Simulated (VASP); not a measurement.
Calculation: PBEsol GGA, VASP's PBE PAW potentials (set 64) (plane waves; VASP).

A VASP calculation is set up with these files.

**KPOINTS**
```
k-points along high-symmetry lines
10
Line-mode
Reciprocal
  0.000000   0.000000   0.000000 ! GAMMA
  0.000000   0.500000   0.000000 ! M

  0.000000   0.500000   0.000000 ! M
 -0.333333   0.666667   0.000000 ! K

 -0.333333   0.666667   0.000000 ! K
  0.000000   0.000000   0.000000 ! GAMMA

  0.000000   0.000000   0.000000 ! GAMMA
  0.000000   0.000000   0.500000 ! A

  0.000000   0.000000   0.500000 ! A
  0.000000   0.500000   0.500000 ! L

  0.000000   0.500000   0.500000 ! L
 -0.333333   0.666667   0.500000 ! H

 -0.333333   0.666667   0.500000 ! H
  0.000000   0.000000   0.500000 ! A

  0.000000   0.500000   0.500000 ! L
  0.000000   0.500000   0.000000 ! M

 -0.333333   0.666667   0.500000 ! H
 -0.333333   0.666667   0.000000 ! K
```

INCAR:
```
PREC = Accurate
LWAVE = .FALSE.
ALGO = Normal   ! blocked Davidson
SYSTEM = MgB2
LREAL = .FALSE.
LORBIT = 11   ! lm-projected
GGA = PS
NELM = 100   ! most electronic steps
EDIFF = 1E-7
LCHARG = .FALSE.
ENCUT = 520   ! plane-wave cut-off (eV)
LASPH = .TRUE.
SIGMA = 0.05   ! width (eV)
ISMEAR = 0   ! Gaussian
ICHARG = 11   ! fixed density
```

### POSCAR
```
MgB2
1
    1.5358125382    -2.6601048583     0.0000000000
    1.5358125382     2.6601048583     0.0000000000
    0.0000000000     0.0000000000     3.4733760219
Mg B
1 2
Direct
  0.0000000000   0.0000000000   0.0000000000
  0.3333330000   0.6666670000   0.5000000000
  0.6666670000   0.3333330000   0.5000000000
```

POTCAR, in this order: Mg B (PBE.64 set). Program: vasp_std. Read from the step before: CHGCAR.

The resulting files:

**OSZICAR**
```
       N       E                     dE             d eps       ncg     rms          rms(c)
DAV:   1     0.375960044853E+01    0.37596E+01   -0.39137E+03  1568   0.836E+02
DAV:   2    -0.151382635192E+02   -0.18898E+02   -0.17815E+02  2128   0.999E+01
DAV:   3    -0.153586315589E+02   -0.22037E+00   -0.21957E+00  1768   0.129E+01
DAV:   4    -0.153591176829E+02   -0.48612E-03   -0.48609E-03  2152   0.533E-01
DAV:   5    -0.153591189722E+02   -0.12893E-05   -0.12887E-05  1856   0.174E-02
DAV:   6    -0.153591189805E+02   -0.83579E-08   -0.82816E-08  2264   0.107E-03
   1 F= -.15359119E+02 E0= -.15358156E+02  d E =-.192676E-02
```

OUTCAR:
```
 val. band max:        5.8875950064   @ k =  -0.3333   0.6667   0.1667

 cond. band min:       5.9299033093   @ k =  -0.0370   0.0741   0.5000



 k-point     1 :       0.0000    0.0000    0.0000
  band No.  band energies     occupation
      1      -7.1664      2.00000
      2       2.4865      2.00000
      3       5.7158      2.00000
      4       5.7158      2.00000
      5       7.2021      0.00000
      6      11.6454      0.00000
      7      11.6454      0.00000
      8      13.5674      0.00000

 k-point     2 :       0.0000    0.0556    0.0000
  band No.  band energies     occupation
      1      -7.1124      2.00000
      2       2.5390      2.00000
      3       5.4289      2.00000
      4       5.5801      2.00000
      5       7.2467      0.00000
      6      11.6241      0.00000
      7      11.8910      0.00000
      8      13.6829      0.00000

 k-point     3 :       0.0000    0.1111    0.0000
  band No.  band energies     occupation
      1      -6.9505      2.00000
      2       2.6960      2.00000
      3       4.6743      2.00000
      4       5.2334      2.00000
      5       7.3877      0.00000
      6      11.4827      0.00000
      7      12.5651      0.00000
      8      14.0343      0.00000

 k-point     4 :       0.0000    0.1667    0.0000
  band No.  band energies     occupation
      1      -6.6815      2.00000
      2       2.9559      2.00000
      3       3.6527      2.00000
      4       4.7901      2.00000
      5       7.6248      0.00000
      6      11.2100      0.00000
      7      13.5470      0.00000
      8      13.8686      0.00000

 k-point     5 :       0.0000    0.2222    0.0000
  band No.  band energies     occupation
      1      -6.3069      2.00000
      2       2.5156      2.00000
      3       3.3152      2.00000
      4       4.3385      2.00000
      5       7.9450      0.00000
      6      10.8978      0.00000
      7      12.8541      0.00000
      8      14.7362      0.00000
...
```

The density is held fixed in this step, so its total energy and stress have no physical meaning. The Fermi level is set from the k-points on the path alone, so the occupations and the band edges printed aren't those of the crystal: MgB2 is a metal, with holes in the boron σ bands at Γ (bands 3 and 4), which are listed here as full.

The compound is MgB2 in the AlB2 type structure. It was relaxed first.
